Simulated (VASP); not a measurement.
# Sr3Nb (Pm-3m) in VASP: single point with PBE

Aim: the single point of Sr3Nb with PBE.

Everything below comes from runs of VASP 6.6.1. Logs are shortened: lines on timing, memory, paths and dates and some standing lists are left out, and cuts for length are marked.

### 1 The crystal as given

It takes space group Pm-3m (No. 221, cubic). Conventional cell: a = 5.601 Å, b = 5.601 Å, c = 5.601 Å, α = 90.00°, β = 90.00°, γ = 90.00°. Nb (site symmetry m-3m) is surrounded by 12 Sr at 3.96 Å. Sr (site symmetry 4/mmm) is surrounded by 4 Nb at 3.96 Å and 8 Sr at 3.96 Å.

The cell was built by a generator and needn't be a form met in nature.

### 2 Single point, PBE

The input, INCAR:

```
PREC     = Accurate       # precision mode
ENCUT    = 520            # plane-wave cutoff, eV
EDIFF    = 1E-7           # SCF threshold, eV
ISMEAR   = 0              # smearing method
SIGMA    = 0.1            # smearing width, eV
LREAL    = F              # projectors in reciprocal space
LASPH    = T              # aspherical terms in the spheres
NELM     = 80             # most SCF steps
ALGO     = Normal         # electronic algorithm
ISIF     = 2              # what is computed and relaxed
LWAVE    = F              # write WAVECAR
LCHARG   = F              # write CHGCAR
GGA      = PE             # functional
NBANDS   = 30             # bands
```

The input, KPOINTS:

```
Automatic mesh
0
Gamma
  4 4 4
```

The input, POSCAR:

```
Sr3Nb
1.0
    5.6006801900      0.0000000000      0.0000000000
    0.0000000000      5.6006801900      0.0000000000
    0.0000000000      0.0000000000      5.6006801900
Nb Sr
1 3
Direct
    0.0000000000      0.0000000000      0.0000000000
    0.0000000000      0.5000000000      0.5000000000
    0.5000000000      0.0000000000      0.5000000000
    0.5000000000      0.5000000000      0.0000000000
```

Potentials or basis: VASP PAW PBE potentials, release 64 (Nb_sv, Sr_sv).

Command:

```sh
$ cat potpaw_PBE.64/Nb_sv/POTCAR potpaw_PBE.64/Sr_sv/POTCAR > POTCAR
$ mpirun -np 1 vasp_std > vasp.out
```

OUTCAR:

```text
PREC = Accurate
   ENCUT = 520
   EDIFF = 1E-7
   ISMEAR = 0
   LREAL = F
   LASPH = T
   NELM = 80
   ISIF = 2
   GGA = PE

 ion  position               nearest neighbor table
   1  0.000  0.000  0.000-   2 3.96   3 3.96   4 3.96   2 3.96   3 3.96   2 3.96   4 3.96   2 3.96
                             3 3.96   4 3.96   3 3.96   4 3.96
   2  0.000  0.500  0.500-   1 3.96   3 3.96   4 3.96   1 3.96   4 3.96   1 3.96   3 3.96   1 3.96
                             3 3.96   4 3.96   4 3.96   3 3.96
   3  0.500  0.000  0.500-   1 3.96   2 3.96   4 3.96   1 3.96   4 3.96   2 3.96   4 3.96   4 3.96
                             1 3.96   2 3.96   1 3.96   2 3.96
   4  0.500  0.500  0.000-   1 3.96   2 3.96   3 3.96   2 3.96   3 3.96   1 3.96   3 3.96   3 3.96
                             1 3.96   2 3.96   2 3.96   1 3.96

  LATTYP: Found a simple cubic cell.
 ALAT       =     5.6006801900

  Lattice vectors:

 A1 = (   5.6006801900,   0.0000000000,   0.0000000000)
 A2 = (   0.0000000000,   5.6006801900,   0.0000000000)
 A3 = (   0.0000000000,   0.0000000000,   5.6006801900)

Analysis of symmetry for initial positions (statically):
=====================================================================
 Subroutine PRICEL returns:
 Original cell was already a primitive cell.

 Routine SETGRP: Setting up the symmetry group for a
 simple cubic supercell.

 Subroutine GETGRP returns: Found 48 space group operations
 (whereof 48 operations were pure point group operations)
 out of a pool of 48 trial point group operations.

The static configuration has the point symmetry O_h .

Analysis of symmetry for dynamics (positions and initial velocities):
=====================================================================
 Subroutine PRICEL returns:
 Original cell was already a primitive cell.

 Routine SETGRP: Setting up the symmetry group for a
 simple cubic supercell.

 Subroutine GETGRP returns: Found 48 space group operations
 (whereof 48 operations were pure point group operations)
 out of a pool of 48 trial point group operations.

The dynamic configuration has the point symmetry O_h .

 Subroutine INISYM returns: Found 48 space group operations
 (whereof 48 operations are pure point group operations),
 and found     1 'primitive' translations

----------------------------------------------------------------------------------------

                                     Primitive cell

  volume of cell :     175.6800

  direct lattice vectors                    reciprocal lattice vectors
     5.600680190  0.000000000  0.000000000     0.178549741  0.000000000  0.000000000
     0.000000000  5.600680190  0.000000000     0.000000000  0.178549741  0.000000000
     0.000000000  0.000000000  5.600680190     0.000000000  0.000000000  0.178549741

  length of vectors
     5.600680190  5.600680190  5.600680190     0.178549741  0.178549741  0.178549741

  position of ions in fractional coordinates (direct lattice)
     0.000000000  0.000000000  0.000000000
     0.000000000  0.500000000  0.500000000
     0.500000000  0.000000000  0.500000000
     0.500000000  0.500000000  0.000000000

  ion indices of the primitive-cell ions
   primitive index   ion index
                 1           1
                 2           2
                 3           3
                 4           4

----------------------------------------------------------------------------------------

 KPOINTS: Automatic mesh

Automatic generation of k-mesh.
 Grid dimensions read from file:
 generate k-points for:    4    4    4

 Generating k-lattice:

  Cartesian coordinates                     Fractional coordinates (reciprocal lattice)
     0.044637435  0.000000000  0.000000000     0.250000000  0.000000000  0.000000000
     0.000000000  0.044637435  0.000000000     0.000000000  0.250000000  0.000000000
     0.000000000  0.000000000  0.044637435     0.000000000  0.000000000  0.250000000

  Length of vectors
     0.044637435  0.044637435  0.044637435

  Shift w.r.t. Gamma in fractional coordinates (k-lattice)
     0.000000000  0.000000000  0.000000000

 Subroutine IBZKPT returns following result:
 ===========================================

 Found     10 irreducible k-points:

 Following reciprocal coordinates:
            Coordinates               Weight
  0.000000  0.000000  0.000000      1.000000
  0.250000  0.000000  0.000000      6.000000
  0.500000  0.000000  0.000000      3.000000
  0.250000  0.250000  0.000000     12.000000
  0.500000  0.250000  0.000000     12.000000
  0.500000  0.500000  0.000000      3.000000
  0.250000  0.250000  0.250000      8.000000
  0.500000  0.250000  0.250000     12.000000
  0.500000  0.500000  0.250000      6.000000
  0.500000  0.500000  0.500000      1.000000
   k-points           NKPTS =     10   k-points in BZ     NKDIM =     10   number of bands    NBANDS=     30
   number of dos      NEDOS =    301   number of ions     NIONS =      4
   total plane-waves  NPLWV =  74088
   dimension x,y,z NGX =    42 NGY =   42 NGZ =   42
   dimension x,y,z NGXF=    84 NGYF=   84 NGZF=   84
   ions per type =               1   3
   NGX,Y,Z   is equivalent  to a cutoff of  12.47, 12.47, 12.47 a.u.
   NGXF,Y,Z  is equivalent  to a cutoff of  24.93, 24.93, 24.93 a.u.
 SYSTEM =  unknown system
   PREC   = accura    normal or accurate (medium, high low for compatibility)
   ISTART =      0    job   : 0-new  1-cont  2-samecut
   ICHARG =      2    charge: 1-file 2-atom 10-const
   ISPIN  =      1    spin polarized calculation?
   LNONCOLLINEAR =      F non collinear calculations
   LSORBIT =      F    spin-orbit coupling
   LASPH  =      T    aspherical Exc in radial PAW
   ENCUT  =  520.0 eV  38.22 Ry    6.18 a.u.  10.41 10.41 10.41*2*pi/ulx,y,z
   NELM   =     80;   NELMIN=  2; NELMDL= -5     # of ELM steps
   EDIFF  = 0.1E-06   stopping-criterion for ELM
   LREAL  =      F    real-space projection
   EDIFFG = 0.1E-05   stopping-criterion for IOM
   NSW    =      0    number of steps for IOM
   IBRION =     -1    ionic relax: 0-MD 1-quasi-New 2-CG
   NFREE  =      0    steps in history (QN), initial steepest desc. (CG)
   ISIF   =      2    stress and relaxation
   ISYM   =      2    0-nonsym 1-usesym 2-fastsym
   POTIM  = 0.5000    time-step for ionic-motion
   TEBEG  =    0.0;   TEEND  =   0.0 temperature during run
   PSTRESS=    0.0 pullay stress
   NELECT =      43.0000    total number of electrons
   NUPDOWN=      -1.0000    fix difference up-down
   EMIN   =  10.00;   EMAX   =-10.00  energy-range for DOS
   EFERMI =   0.00;   METHOD = LEGACY
   ISMEAR =     0;   SIGMA  =   0.10  broadening in eV -4-tet -1-fermi 0-gaus
   EFERMI_NEDOS =   21; number of points for ismear=-14 and -15
   IALGO  =     38    algorithm
   IMIX   =      4    mixing-type and parameters
     AMIX     =   0.40;   BMIX     =  1.00
     AMIX_MAG =   1.60;   BMIX_MAG =  1.00
  volume/ion in A,a.u.               =      43.92       296.39
  Fermi-wavevector in a.u.,A,eV,Ry     =   1.024056  1.935185 14.268292  1.048690
  Thomas-Fermi vector in A             =   2.157822
   LORBIT       =      0    0 simple, 1 ext, 2 COOP (PROOUT), +10 PAW based schemes
   GGA     = PE    functional components
   LHFCALC =     F    Hartree Fock is set to
   AEXX    =    0.0000 exact exchange contribution
   IVDW    =     0    specifies the selected vdW correction
   LEPSILON=     F    determine dielectric tensor
   LRPA    =     F    only Hartree local field effects (RPA)
 non-spin polarized calculation
 Gauss-broadening in eV      SIGMA  =   0.10
  energy-cutoff  :      520.00
  volume of cell :      175.68
 maximum number of plane-waves:      4748
 NGX is ok and might be reduce to    42
   NGX = 21   NGY = 21   NGZ = 21

 number of electron      42.9999999 magnetization

 Free energy of the ion-electron system (eV)
  ---------------------------------------------------
  ext. energy  EPLUGINS =         0.00000000
  ---------------------------------------------------
  free energy    TOTEN  =       -11.33491063 eV

  energy without entropy =      -11.27136828  energy(sigma->0) =      -11.30313946

 E-fermi :   2.3560     XC(G=0):  -8.1373

 val. band max:        2.3345640266   @ k =   0.5000   0.0000   0.0000
 cond. band min:       2.3601641611   @ k =   0.5000   0.0000   0.0000
 fundamental gap:      0.0256001345
 Fermi energy:         2.3559620627

 k-point     1 :       0.0000    0.0000    0.0000
  band No.  band energies     occupation
      1     -52.8322      2.00000
      2     -33.6065      2.00000
      3     -33.5678      2.00000
      4     -33.5678      2.00000
      5     -28.8498      2.00000
      6     -28.8498      2.00000
[... 22 lines left out ...]
     29       4.2581      0.00000
     30       4.9286      0.00000

 k-point     2 :       0.2500    0.0000    0.0000
  band No.  band energies     occupation
      1     -52.8322      2.00000
      2     -33.6016      2.00000
      3     -33.5727      2.00000
      4     -33.5678      2.00000
      5     -28.8499      2.00000
      6     -28.8498      2.00000
[... 22 lines left out ...]
     29       4.5608      0.00000
     30       5.0671      0.00000

 k-point     3 :       0.5000    0.0000    0.0000
  band No.  band energies     occupation
      1     -52.8322      2.00000
      2     -33.5936      2.00000
      3     -33.5807      2.00000
      4     -33.5677      2.00000
      5     -28.8499      2.00000
      6     -28.8498      2.00000
[... 22 lines left out ...]
     29       4.8174      0.00000
     30       4.9636      0.00000

 k-point     4 :       0.2500    0.2500    0.0000
  band No.  band energies     occupation
      1     -52.8322      2.00000
      2     -33.5972      2.00000
      3     -33.5742      2.00000
      4     -33.5706      2.00000
      5     -28.8499      2.00000
      6     -28.8499      2.00000
[... 22 lines left out ...]
     29       4.6467      0.00000
     30       4.7766      0.00000

 k-point     5 :       0.5000    0.2500    0.0000
  band No.  band energies     occupation
      1     -52.8322      2.00000
      2     -33.5898      2.00000
      3     -33.5807      2.00000
      4     -33.5715      2.00000
      5     -28.8500      2.00000
      6     -28.8499      2.00000
[... 22 lines left out ...]
     29       4.6146      0.00000
     30       5.0321      0.00000

 k-point     6 :       0.5000    0.5000    0.0000
  band No.  band energies     occupation
      1     -52.8322      2.00000
      2     -33.5806      2.00000
      3     -33.5806      2.00000
      4     -33.5806      2.00000
      5     -28.8500      2.00000
      6     -28.8500      2.00000
[... 22 lines left out ...]
     29       4.0325      0.00000
     30       5.2948      0.00000

 k-point     7 :       0.2500    0.2500    0.2500
  band No.  band energies     occupation
      1     -52.8322      2.00000
      2     -33.5936      2.00000
      3     -33.5742      2.00000
      4     -33.5742      2.00000
      5     -28.8499      2.00000
      6     -28.8499      2.00000
[... 22 lines left out ...]
     29       4.3784      0.00000
     30       4.8815      0.00000

 k-point     8 :       0.5000    0.2500    0.2500
  band No.  band energies     occupation
      1     -52.8322      2.00000
      2     -33.5871      2.00000
      3     -33.5806      2.00000
      4     -33.5742      2.00000
      5     -28.8500      2.00000
      6     -28.8500      2.00000
[... 22 lines left out ...]
     29       4.4150      0.00000
     30       4.8500      0.00000

 k-point     9 :       0.5000    0.5000    0.2500
  band No.  band energies     occupation
      1     -52.8322      2.00000
      2     -33.5806      2.00000
      3     -33.5806      2.00000
      4     -33.5806      2.00000
      5     -28.8500      2.00000
      6     -28.8500      2.00000
[... 22 lines left out ...]
     29       3.9384      0.00000
     30       5.0876      0.00000

 k-point    10 :       0.5000    0.5000    0.5000
  band No.  band energies     occupation
      1     -52.8322      2.00000
      2     -33.5805      2.00000
      3     -33.5805      2.00000
      4     -33.5805      2.00000
      5     -28.8501      2.00000
      6     -28.8501      2.00000
[... 22 lines left out ...]
     29       3.6646      0.00000
     30       5.2197      0.00000

------------------------ aborting loop because EDIFF is reached ----------------------------------------

  FORCE on cell =-STRESS in cart. coord.  units (eV):
  Direction    XX          YY          ZZ          XY          YZ          ZX
  --------------------------------------------------------------------------------------
  -------------------------------------------------------------------------------------
  Total       -2.7342349     -2.7342349     -2.7342349      0.0000000     -0.0000000     -0.0000000
  in kB      -24.9358447    -24.9358447    -24.9358447      0.0000000     -0.0000000     -0.0000000
  external PRESSURE =     -24.9358447 kB  Pullay stress =       0.0000000 kB

 VOLUME and BASIS-vectors are now :
 -----------------------------------------------------------------------------
  energy-cutoff  :      520.00
  volume of cell :      175.68
      direct lattice vectors                 reciprocal lattice vectors
     5.600680190  0.000000000  0.000000000     0.178549741  0.000000000  0.000000000
     0.000000000  5.600680190  0.000000000     0.000000000  0.178549741  0.000000000
     0.000000000  0.000000000  5.600680190     0.000000000  0.000000000  0.178549741

 POSITION                                       TOTAL-FORCE (eV/Angst)
 -----------------------------------------------------------------------------------
      0.00000      0.00000      0.00000         0.000000      0.000000      0.000000
      0.00000      2.80034      2.80034         0.000000      0.000000      0.000000
      2.80034      0.00000      2.80034         0.000000      0.000000      0.000000
      2.80034      2.80034      0.00000         0.000000      0.000000      0.000000
 -----------------------------------------------------------------------------------
    total drift:                                0.000000     -0.000000     -0.000000

  FREE ENERGIE OF THE ION-ELECTRON SYSTEM (eV)
  ---------------------------------------------------
  free  energy   TOTEN  =       -11.3349106307 eV

  energy  without entropy=      -11.2713682801  energy(sigma->0) =      -11.30313946
```

It took 60 s on 1 thread of Intel Xeon Platinum 8375C at 2.90GHz (Ice Lake), shared host; peak memory 0.27 GiB.

What came out:

```yaml
Free_energy: -11.3349 eV
Pressure: -2.5 GPa
Band_gap_on_the_k_mesh: none (metal or under the smearing width)
```
